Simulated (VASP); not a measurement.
Take CaS (rock salt), without spin-orbit terms, in VASP with PAW potentials, and its band gap.

**Question.** One run gives 2.36 eV. Which level is it?
A) LDA (own cell)
B) PBEsol (own cell)
C) optB88-vdW (own cell)
D) RPBE (own cell)

**Answer.** C, optB88-vdW (own cell).  The others give 1.97 (LDA (own cell)), 2.58 (RPBE (own cell)), 2.16 (PBEsol (own cell)).

Only levels that ran to the end are used. Left out are those held back, those with too coarse a band path, GW runs whose mesh misses a band edge, hybrids' fits of cells that aren't cubic and levels without matching references; a question may draw on a part of the rest.

The compound is CaS in the rock salt structure.
